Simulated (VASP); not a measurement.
Method: optB86b-vdW, VASP's PBE PAW potentials (set 64) (plane waves; VASP).

The input files of a VASP run:

INCAR:
```
# general
SYSTEM   = MnAs
PREC     = Accurate
ENCUT    = 520   # plane-wave cut-off (eV)
LREAL    = F   # projection in real space or not
LASPH    = T

# electronic loop
EDIFF    = 1E-7   # SCF stop (eV)
NELM     = 100   # most electronic steps
ALGO     = Normal   # blocked Davidson
LMAXMIX  = 4

# smearing
ISMEAR   = 1   # Methfessel-Paxton
SIGMA    = 0.1   # width (eV)

# functional
GGA      = MK
LUSE_VDW = T
AGGAC    = 0.0
PARAM1   = 0.1234
PARAM2   = 1.0

# spin
ISPIN    = 2   # spin-polarised
MAGMOM   = 2*2.7 2*-0.1

# ions
IBRION   = 2   # conjugate gradients
NSW      = 30   # most ionic steps
ISIF     = 4   # ions and shape, fixed volume
EDIFFG   = -0.01   # ionic stop

# output
LWAVE    = F
LCHARG   = F
LORBIT   = 10
```

### POSCAR
```
MnAs
1
    1.8119583247    -3.1384034181     0.0000000000
    1.8119583247     3.1384034181     0.0000000000
    0.0000000000     0.0000000000     5.4372134682
Mn As
2 2
Direct
  0.0000000000   0.0000000000   0.5000000000
  0.0000000000   0.0000000000   0.0000000000
  0.3333330000   0.6666670000   0.2500000000
  0.6666670000   0.3333330000   0.7500000000
```

### KPOINTS
```
Automatic mesh
0
Gamma
10 10 6
0 0 0
```

POTCAR, in this order: Mn_pv As (PBE.64 set). Program: vasp_std.

Output

File OSZICAR:
```
       N       E                     dE             d eps       ncg     rms          rms(c)
DAV:   1     0.358414044420E+03    0.35841E+03   -0.19728E+04  5816   0.156E+03
DAV:   2    -0.796205018126E+00   -0.35921E+03   -0.34724E+03  5635   0.439E+02
DAV:   3    -0.212645198144E+02   -0.20468E+02   -0.19839E+02  6778   0.111E+02
DAV:   4    -0.217162000960E+02   -0.45168E+00   -0.44922E+00  6025   0.156E+01
DAV:   5    -0.217224623229E+02   -0.62622E-02   -0.62597E-02  6462   0.209E+00    0.180E+01
DAV:   6    -0.229014698679E+02   -0.11790E+01   -0.40719E+01  5876   0.656E+01    0.206E+01
DAV:   7    -0.190560737572E+02    0.38454E+01   -0.16660E+01  5715   0.456E+01    0.520E+00
DAV:   8    -0.191250612106E+02   -0.68987E-01   -0.10256E+00  5750   0.541E+00    0.272E+00
DAV:   9    -0.191089396347E+02    0.16122E-01   -0.13238E-01  5933   0.345E+00    0.955E-01
DAV:  10    -0.191095414740E+02   -0.60184E-03   -0.14878E-02  5909   0.948E-01    0.532E-01
DAV:  11    -0.191093317304E+02    0.20974E-03   -0.21175E-03  6204   0.442E-01    0.220E-01
DAV:  12    -0.191093795603E+02   -0.47830E-04   -0.55702E-04  6529   0.207E-01    0.617E-02
DAV:  13    -0.191093768660E+02    0.26942E-05   -0.64186E-05  6252   0.536E-02    0.184E-02
DAV:  14    -0.191093797099E+02   -0.28438E-05   -0.13099E-05  5832   0.204E-02    0.134E-02
DAV:  15    -0.191093788777E+02    0.83224E-06   -0.12149E-06  6168   0.101E-02    0.324E-03
DAV:  16    -0.191093789667E+02   -0.89074E-07   -0.27581E-07  5014   0.358E-03
   1 F= -.19109379E+02 E0= -.19109309E+02  d E =-.191094E+02  mag=     5.2619
       N       E                     dE             d eps       ncg     rms          rms(c)
DAV:   1    -0.191096305449E+02   -0.25167E-03   -0.63672E-03  5700   0.621E-01    0.115E-01
DAV:   2    -0.191094791187E+02    0.15143E-03   -0.29452E-04  6280   0.182E-01    0.651E-02
DAV:   3    -0.191094529840E+02    0.26135E-04   -0.16082E-04  5943   0.143E-01    0.495E-02
DAV:   4    -0.191094334532E+02    0.19531E-04   -0.53706E-05  6000   0.778E-02    0.171E-02
DAV:   5    -0.191094342781E+02   -0.82494E-06   -0.32187E-06  5724   0.143E-02    0.988E-03
DAV:   6    -0.191094337525E+02    0.52560E-06   -0.61879E-07  6186   0.742E-03    0.375E-03
DAV:   7    -0.191094332282E+02    0.52432E-06   -0.12110E-07  3214   0.342E-03    0.145E-03
DAV:   8    -0.191094332369E+02   -0.87239E-08   -0.29978E-08  2826   0.189E-03
   2 F= -.19109433E+02 E0= -.19109386E+02  d E =-.542702E-04  mag=     5.2641
       N       E                     dE             d eps       ncg     rms          rms(c)
DAV:   1    -0.191104280908E+02   -0.99486E-03   -0.29670E-02  5697   0.134E+00    0.247E-01
DAV:   2    -0.191097086443E+02    0.71945E-03   -0.13558E-03  6277   0.390E-01    0.140E-01
DAV:   3    -0.191095973962E+02    0.11125E-03   -0.74417E-04  5942   0.308E-01    0.107E-01
DAV:   4    -0.191095066834E+02    0.90713E-04   -0.25112E-04  5994   0.169E-01    0.358E-02
DAV:   5    -0.191095087516E+02   -0.20682E-05   -0.14957E-05  5742   0.309E-02    0.203E-02
DAV:   6    -0.191095074365E+02    0.13151E-05   -0.26027E-06  6262   0.151E-02    0.767E-03
DAV:   7    -0.191095063528E+02    0.10837E-05   -0.57726E-07  5334   0.708E-03    0.306E-03
DAV:   8    -0.191095063693E+02   -0.16481E-07   -0.80229E-08  2827   0.322E-03
   3 F= -.19109506E+02 E0= -.19109508E+02  d E =-.127403E-03  mag=     5.2680
```

File OUTCAR:
```
------------------------ aborting loop because EDIFF is reached ----------------------------------------
  FORCE on cell =-STRESS in cart. coord.  units (eV):
  Direction    XX          YY          ZZ          XY          YZ          ZX
  --------------------------------------------------------------------------------------
  Total       -0.2624496     -0.2624495     -0.2364205      0.0000000     -0.0000000      0.0000000
  in kB       -6.7997524     -6.7997504     -6.1253704      0.0000000     -0.0000000      0.0000000
  external PRESSURE =      -6.5749577 kB  Pullay stress =       0.0000000 kB
  volume of cell :       61.84
      direct lattice vectors                 reciprocal lattice vectors
     1.809960166 -3.134942516 -0.000000000     0.276249174 -0.159492558 -0.000000000
     1.809960166  3.134942516  0.000000000     0.276249174  0.159492558 -0.000000000
     0.000000000 -0.000000000  5.449225221     0.000000000 -0.000000000  0.183512327
 POSITION                                       TOTAL-FORCE (eV/Angst)
 -----------------------------------------------------------------------------------
      0.00000     -0.00000      2.72461        -0.000000     -0.000000     -0.000000
      0.00000     -0.00000      0.00000        -0.000000     -0.000000     -0.000000
      1.80996      1.04498      1.36231        -0.000000      0.000000      0.000000
      1.80996     -1.04498      4.08692         0.000000     -0.000000     -0.000000
 -----------------------------------------------------------------------------------
    total drift:                                0.000000      0.000000      0.000000
  FREE ENERGIE OF THE ION-ELECTRON SYSTEM (eV)
  ---------------------------------------------------
  free  energy   TOTEN  =       -19.1095063693 eV

  energy  without entropy=      -19.1095111477  energy(sigma->0) =      -19.10950796

 total charge

# of ion       s       p       d       tot
------------------------------------------
    1        0.299   6.281   5.166  11.745
    2        0.299   6.281   5.166  11.745
    3        1.217   1.551   0.068   2.835
    4        1.217   1.551   0.068   2.835
--------------------------------------------------
tot          3.031  15.664  10.466  29.161

 magnetization (x)

# of ion       s       p       d       tot
------------------------------------------
    1        0.027   0.022   2.636   2.684
    2        0.027   0.022   2.636   2.684
    3       -0.002  -0.106   0.007  -0.102
    4       -0.002  -0.106   0.007  -0.102
--------------------------------------------------
tot          0.050  -0.169   5.285   5.165

 reached required accuracy - stopping structural energy minimisation
```
(Selected blocks of OUTCAR.)

**CONTCAR**
```
MnAs
   1.00000000000000
     1.8099601658604523   -3.1349425161710944   -0.0000000000000000
     1.8099601658604523    3.1349425161710944    0.0000000000000000
     0.0000000000000000   -0.0000000000000000    5.4492252211320231
  Mn              As
     2     2
Direct
     0.0000000000000000    0.0000000000000000    0.5000000000000000
     0.0000000000000000    0.0000000000000000    0.0000000000000000
     0.3333330000000032    0.6666669999999968    0.2500000000000000
     0.6666669999999968    0.3333330000000032    0.7500000000000000
```

File OUTCAR:
```
 val. band max:        7.6317794333   @ k =   0.2000  -0.0000   0.0000

 cond. band min:       7.6562235603   @ k =   0.1000  -0.0000   0.5000


 Fermi energy:         7.6554637826

 spin component 1

 k-point     1 :       0.0000    0.0000    0.0000
  band No.  band energies     occupation
      1     -41.7751      1.00000
      2     -41.7751      1.00000
      3     -41.7590      1.00000
      4     -41.7590      1.00000
      5     -41.6244      1.00000
      6     -41.4660      1.00000
      7      -6.0881      1.00000
      8      -3.1030      1.00000
      9       0.8515      1.00000
     10       3.3416      1.00000
     11       3.3416      1.00000
     12       4.2536      1.00000
     13       4.8812      1.00000
     14       4.8812      1.00000
     15       5.1874      1.00000
     16       5.1874      1.00000
     17       6.2633      1.00000
     18       6.2633      1.00000
     19       7.8357     -0.01433
     20       8.3360     -0.00000
     21       8.3360     -0.00000
     22       9.5368     -0.00000
     23      11.0787      0.00000
     24      11.0788      0.00000
     25      11.7003      0.00000

 k-point     2 :       0.1000   -0.0000    0.0000
  band No.  band energies     occupation
      1     -41.7762      1.00000
      2     -41.7754      1.00000
      3     -41.7599      1.00000
      4     -41.7592      1.00000
      5     -41.6242      1.00000
      6     -41.4659      1.00000
      7      -5.9559      1.00000
      8      -3.0870      1.00000
      9       1.0080      1.00000
     10       3.3071      1.00000
     11       3.3792      1.00000
     12       4.2158      1.00000
     13       4.7435      1.00000
     14       4.8118      1.00000
     15       5.0439      1.00000
     16       5.2405      1.00000
     17       6.2059      1.00000
     18       6.2586      1.00000
     19       7.6611      0.45236
     20       7.8016     -0.02935
     21       8.1473     -0.00000
...
```

The compound is MnAs in the NiAs type structure. This run relaxes it. Symmetry was kept, so distortions that lower it aren't found.
